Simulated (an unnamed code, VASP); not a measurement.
**Si7H2F: VASP beside the unnamed code**

Wanted: the spread between two codes on one cell, functional and k mesh. Of the first pair: The structure shown is the start of the unnamed-code relaxation below; VASP solves that cell, so the two are compared at the walk's first step.

Method: plane waves, with VASP 6.6.1 beside it; PBE, in the unnamed code.

## (1) The starting structure

The cell holds 20 atoms: 14 Si, 4 H and 2 F. Its edges and angles: a = 7.735 Å, b = 3.868 Å, c = 25.628 Å, α = 90.0°, β = 90.0°, γ = 90.0°. It derives from Si. Vacuum lies along c.

## (2) the unnamed code: relaxation, PBE

The unnamed code runs on its PAW soft_1 files.

The two programs are compared at the cell with which this relaxation starts, whose forces are those of its first step.

input.yaml reads:

```yaml
crystal:
  lattice:
    - [7.7354058433, 0.0, 0.0]
    - [0.0, 3.8677029217, 0.0]
    - [0.0, 0.0, 25.6278963739]
  atoms:
    - { symbol: Si, position: [0.0, 0.0, 0.327554] }
    - { symbol: Si, position: [0.5, 0.0, 0.327554] }
    - { symbol: Si, position: [0.25, 0.0, 0.380912] }
    - { symbol: Si, position: [0.75, 0.0, 0.380912] }
    - { symbol: Si, position: [0.25, 0.5, 0.434269] }
    - { symbol: Si, position: [0.75, 0.5, 0.434269] }
    - { symbol: Si, position: [0.0, 0.5, 0.487627] }
    - { symbol: Si, position: [0.5, 0.5, 0.487627] }
    - { symbol: Si, position: [0.0, 0.0, 0.540984] }
    - { symbol: Si, position: [0.5, 0.0, 0.540984] }
    - { symbol: Si, position: [0.25, 0.0, 0.594342] }
    - { symbol: Si, position: [0.75, 0.0, 0.594342] }
    - { symbol: Si, position: [0.346175, 0.5, 0.641825] }
    - { symbol: Si, position: [0.653825, 0.5, 0.641825] }
    - { symbol: H, position: [0.0, 0.317043, 0.293711] }
    - { symbol: H, position: [0.0, 0.682957, 0.293711] }
    - { symbol: H, position: [0.5, 0.317043, 0.293711] }
    - { symbol: H, position: [0.5, 0.682957, 0.293711] }
    - { symbol: F, position: [0.273021, 0.5, 0.706289] }
    - { symbol: F, position: [0.726979, 0.5, 0.706289] }
  periodic: [true, true, false]
kpoints:
  mp_grid: { grid: [4, 8, 1] }
hamiltonian:
  xc: pbe
  pseudopotentials: { kind: paw, paw: { folder: soft_1 } }
scf:
  occupations: { method: gaussian, width: 0.03 }
output:
  forces: true
  eigenvalues: true
relax:
  adjacent_minimum: "off"
  f_tol: 0.003
  max_steps: 120
  constraints: [{ sites: [0, 1, 2, 3, 14, 15, 16, 17] }]
```

Command:

```sh
> dft run input.yaml --threads 8 --pin off --max-ram 20480MiB --backend cpu --events-out ev --progress --plain --runs-dir out
```

Numbers of over 12 decimals in the logs are rounded to 6 here.

Output:

```text
Warning: crystal.periodic: the lattice vector that does not repeat stood 0.000° off the slab's normal, 25.628 Å along it as the deck builds it. The run solves the slab on a vector along the normal, 44.947 Å long, with every atom where it was (on the deck's vector they left 15.05 Å outside them, and the widest stretch free of ions among them is 1.65 Å). A fractional position that the run reports is one of the run's ce [...]
The last accepted step is kept in <dir> (removed where the run ends without a failure and the disk answers)
[...]
SCF iter   1: F=—  HF=-10581.776759 eV  |F-HF|=—  |Δ(HF+E_count)|=         —  Δρ=2.26e-4  dr2=3.93e-4  ethr=5.29e-6  ⟨swp⟩=2.2  Hψ=1764  notcnv=0  defer=161
preconditioner: auto → Resta (q_TF=auto, 1.683 Å⁻¹)  ε∞=2.0  [insulator: Δε(μ)=1.016 eV  Ē_g=8.530 eV  σ=0.030 eV  W_gap=1.00  n_scr=94 (ndim 8)  ℏωp=8.5 eV  f_vac=0.717  D(μ)=0.00/eV (n_scr^D=0)  ε∞_Penn≈2.0  vacuum switching on, ρ_ref=5.3e-3 e/Å³]
SCF iter   2: F=—  HF=-10581.776661 eV  |F-HF|=—  |Δ(HF+E_count)|=   9.84e-5  Δρ=1.10e-4  dr2=8.96e-5  ethr=5.31e-7  ⟨swp⟩=2.7  Hψ=1403  notcnv=0  defer=161
SCF iter   3: F=—  HF=-10581.776623 eV  |F-HF|=—  |Δ(HF+E_count)|=   3.73e-5  Δρ=4.26e-5  dr2=2.74e-4  ethr=1.21e-7  ⟨swp⟩=2.3  Hψ=1232  notcnv=0  defer=161
SCF iter   4: F=—  HF=-10581.776605 eV  |F-HF|=—  |Δ(HF+E_count)|=   1.82e-5  Δρ=1.61e-5  dr2=2.85e-5  ethr=1.21e-7  ⟨swp⟩=2.9  Hψ=1008  notcnv=0  defer=161
SCF iter   5: F=—  HF=-10581.776594 eV  |F-HF|=—  |Δ(HF+E_count)|=   1.15e-5  Δρ=8.11e-6  dr2=1.12e-6  ethr=3.86e-8  ⟨swp⟩=2.7  Hψ=1063  notcnv=0  defer=161
SCF iter   6: F=—  HF=-10581.776538 eV  |F-HF|=—  |Δ(HF+E_count)|=   5.58e-5  Δρ=2.59e-6  dr2=2.55e-7  ethr=1.51e-9  ⟨swp⟩=2.7  Hψ=1171  notcnv=0  defer=161
SCF iter   7: F=-10581.776538 eV  HF=-10581.776538 eV  |F-HF|=1.52e-9  |Δ(HF+E_count)|=   1.16e-8  Δρ=8.72e-7  dr2=1.05e-8  ethr=2.27e-11  ⟨swp⟩=14.2  Hψ=6421  notcnv=0
SCF 7 converged in 7 iterations: F = -10581.776538 eV  dr2 = 1.05e-8
relax step   7: F+E_penalty+E_count = -10581.77653795 eV  Δ(F+E_penalty+E_count) = -1.198e-4 eV  max|allowed force component| = 1.305e-3 eV/Å  Δτ_max = 0.0097 Å  (7 SCF iters, dr2 threshold 1.68e-8 eV, accepted)
iter 1 solved again at ethr=3.30e-11 eV; its pass at ethr=3.10e-3 eV (dr2=2.44e-8 eV) is discarded
SCF iter   1: F=—  HF=-10581.776597 eV  |F-HF|=—  |Δ(HF+E_count)|=         —  Δρ=1.40e-6  dr2=2.72e-8  ethr=3.30e-11  ⟨swp⟩=3.1  Hψ=3035  notcnv=0
preconditioner: auto → Resta (q_TF=auto, 1.683 Å⁻¹)  ε∞=2.0  [insulator: Δε(μ)=1.015 eV  Ē_g=8.530 eV  σ=0.030 eV  W_gap=1.00  n_scr=94 (ndim 8)  ℏωp=8.5 eV  f_vac=0.717  D(μ)=0.00/eV (n_scr^D=0)  ε∞_Penn≈2.0  vacuum switching on, ρ_ref=5.3e-3 e/Å³]
SCF iter   2: F=—  HF=-10581.776538 eV  |F-HF|=—  |Δ(HF+E_count)|=   5.86e-5  Δρ=8.05e-7  dr2=3.12e-8  ethr=3.30e-11  ⟨swp⟩=3.3  Hψ=1810  notcnv=0
SCF iter   3: F=-10581.776538 eV  HF=-10581.776538 eV  |F-HF|=2.52e-9  |Δ(HF+E_count)|=   2.27e-9  Δρ=5.26e-7  dr2=6.10e-9  ethr=1.22e-11  ⟨swp⟩=4.7  Hψ=3603  notcnv=0
SCF 8 converged in 3 iterations: F = -10581.776538 eV  dr2 = 6.10e-9
relax step   8: F+E_penalty+E_count = -10581.77653795 eV  Δ(F+E_penalty+E_count) = -8.331e-10 eV  max|allowed force component| = 1.289e-3 eV/Å  Δτ_max = 0.0000 Å  (3 SCF iters, accepted)
SCF converged after 3 iterations
Free energy (F): -10581.776538 eV
Harris-Foulkes:  -10581.776538 eV  (|F-HF|=2.52e-9)
Internal energy: -10581.776538 eV  (E = F + TS)
E sigma→0 (E₀):  -10581.776538 eV
Fermi energy:    -5.212416 eV
--- Per-component energies (eV) ---
  E_band       = -856.401114
  E_kinetic    = 1016.310591
  E_local      = -121628.191792  (includes V_loc(G=0)·N_el)
  E_nonlocal   = 493.563676
  E_hartree    = 60170.087719
  E_xc         = -976.724605
  E_vxc        = -907.371682  (∫ρ·V_xc dr)
  E_paw        = -7574.077230  (= ΣΔE_a)
  E_vpaw       = -170.887774  (= ΣTr[D̂ρ^β])
  E_aug_tail   = -0.001966  (compensation charges beyond the density's cutoff)
  E_ewald      = 57917.257068
  E_smearing   = -0.000000  (= −TS)
  E_closure    = -0.000000  (closes the sum)
  Σ components = -10581.776538   (vs F -10581.776538, Δ=0.00e0)
--- Forces (eV/Å), atoms counted from 1 ---
  atom   1  Si     0.00000000     0.00000000     0.09684956
  atom   2  Si     0.00000000     0.00000000     0.17634602
  atom   3  Si    -0.18185964     0.00000000    -0.15621956
  atom   4  Si     0.18185964     0.00000000    -0.15621956
  atom   5  Si     0.00054084     0.00000000     0.00003104
  atom   6  Si    -0.00054084     0.00000000     0.00003104
  atom   7  Si     0.00000000     0.00000000     0.00038992
  atom   8  Si    -0.00000000     0.00000000    -0.00107313
  atom   9  Si     0.00000000     0.00000000     0.00107280
  atom  10  Si    -0.00000000     0.00000000    -0.00106233
  atom  11  Si     0.00128856     0.00000000     0.00042646
  atom  12  Si    -0.00128856     0.00000000     0.00042646
  atom  13  Si     0.00028231     0.00000000     0.00085245
  atom  14  Si    -0.00028231     0.00000000     0.00085245
  atom  15  H      0.00000000    -0.58598244     0.00113371
  atom  16  H      0.00000000     0.58598244     0.00113371
  atom  17  H      0.00000000    -0.57908196     0.01858479
  atom  18  H      0.00000000     0.57908196     0.01858479
  atom  19  F     -0.00073367     0.00000000    -0.00108003
  atom  20  F      0.00073367     0.00000000    -0.00108003
  max |Σ_I F_I| component: 1.95e-5 eV/Å
--- Band table (eV; the first three rows and the last of 15) ---
  k-point 0: bands = ["-29.9482", "-29.9221", "-17.0022", "-16.3549", "-15.3289", "-15.0452", "-15.0387", "-14.6657", "-14.5257", "-13.9208", "-12.5665", "-12.4951", "-11.9159", "-11.4925", "-11.1142", "-10.9928", "-10.6752", "-10.5802", "-10.5218", "-9.8223", "-9.2814", "-9.1882", "-8.1080", "-8.0856", "-7.9166", "-7.6608", "-7.5135", "-7.2183", "-7.2116", "-7.0236", "-6.8386", "-6.6109", "-6.6064", "-6.1967", "-6.0 [...]
  k-point 1: bands = ["-29.9465", "-29.9205", "-16.8704", "-16.2319", "-15.2189", "-14.9105", "-14.9104", "-14.5469", "-14.3991", "-13.8467", "-12.5444", "-12.4924", "-11.8802", "-11.4867", "-11.1385", "-11.0653", "-10.7410", "-10.6297", "-10.5206", "-9.9079", "-9.5762", "-9.1683", "-8.5898", "-8.5705", "-8.0006", "-7.8505", "-7.6795", "-7.6398", "-7.6373", "-7.3626", "-7.2822", "-7.0822", "-6.9663", "-6.7025", "-6.4 [...]
  k-point 2: bands = ["-29.9424", "-29.9168", "-16.4820", "-15.8767", "-14.9281", "-14.5318", "-14.5118", "-14.2030", "-14.0341", "-13.7542", "-12.5182", "-12.4579", "-11.8916", "-11.6017", "-11.4906", "-11.1203", "-10.9756", "-10.7403", "-10.6328", "-10.5284", "-10.0472", "-9.6234", "-9.3113", "-9.0276", "-8.8061", "-8.5258", "-8.4952", "-8.3841", "-8.1275", "-7.7490", "-7.5304", "-7.4184", "-7.2619", "-6.7756", "-6 [...]
  k-point 14: bands = ["-29.9354", "-29.9128", "-14.7259", "-14.6179", "-14.5106", "-14.4979", "-14.4907", "-14.3374", "-14.2894", "-13.2595", "-12.0532", "-11.9594", "-11.9281", "-11.8825", "-11.6038", "-11.5803", "-11.5162", "-11.3293", "-11.1395", "-10.9565", "-10.7664", "-10.6080", "-10.5292", "-10.1233", "-8.8988", "-8.7150", "-8.4836", "-8.4251", "-8.2822", "-8.0912", "-7.9802", "-7.9305", "-7.7859", "-7.4641", "-7.2326", "-7.1599", "-7.1458", "-3.7913", "-3.7733", "-3.7011", "-3.4764", "-3.3975", "-3.2088", "-2.6477", "-2.4787", "-2.1883", "-1.7907", "-1.6977", "-1.5886", "-1.5018", "-0.9018", "-0.2996", "-0.1296", "0.0763", "0.2780", "0.2954", "0.4294"]
  ° read free of the cell's end (the report's vacuum.weakly_bound_levels)
--- Relaxed structure (8 steps of the walk, 8 accepted, 0 SCFs on fresh bases) ---
  F+E_penalty+E_count = -10581.77653795 eV   max|allowed force component| = 1.289e-3 eV/Å
  cell:  # Å, volume = 1344.7360 Å³
    - [7.7354058433, 0.0, 0.0]
    - [0.0, 3.8677029217, 0.0]
    - [0.0, 0.0, 44.947012]
  atoms:
    - { symbol: Si, position: [0.0, 0.0, 0.186765] }
    - { symbol: Si, position: [0.500000, 0.0, 0.186765] }
    - { symbol: Si, position: [0.250000, 0.0, 0.217188] }
    - { symbol: Si, position: [0.750000, 0.0, 0.217188] }
    - { symbol: Si, position: [0.246464, 0.500000, 0.247516] }
    - { symbol: Si, position: [0.753536, 0.500000, 0.247516] }
    - { symbol: Si, position: [1.3199087106518118e-18, 0.500000, 0.279399] }
    - { symbol: Si, position: [0.500000, 0.500000, 0.276324] }
    - { symbol: Si, position: [1.9920878029197683e-18, 0.0, 0.310517] }
    - { symbol: Si, position: [0.500000, 0.0, 0.306030] }
    - { symbol: Si, position: [0.260350, 0.0, 0.338847] }
    - { symbol: Si, position: [0.739650, 0.0, 0.338847] }
    - { symbol: Si, position: [0.342734, 0.500000, 0.365660] }
    - { symbol: Si, position: [0.657266, 0.500000, 0.365660] }
    - { symbol: H, position: [0.0, 0.317043, 0.167468] }
    - { symbol: H, position: [0.0, 0.682957, 0.167468] }
    - { symbol: H, position: [0.500000, 0.317043, 0.167468] }
    - { symbol: H, position: [0.500000, 0.682957, 0.167468] }
    - { symbol: F, position: [0.270325, 0.500000, 0.399490] }
    - { symbol: F, position: [0.729675, 0.500000, 0.399490] }
```

Elapsed: 2.7 min, on 8 threads of Intel Xeon at 2.70GHz, shared host; peak memory 3.4 GiB.

The column dr2 measures how far the density is from self-consistency, as an energy; F and HF (Harris–Foulkes) agree once it is small.

[end of part 1 of 2]

[Lines on the potential files, build, host, timing and source positions are cut from VASP's logs without a mark.]

[Logs are printed without paths, hosts, clocks, repeated set-up lines and the standing remarks that a program may print on its own settings, such as how far it seeks lower states.]

[Hosts, paths, dates, database ids (printed as entryN), source tags and the programs' standing remarks are cut or masked in the printed files.]

[VASP runs that did not converge can be left out without a line of their own.]
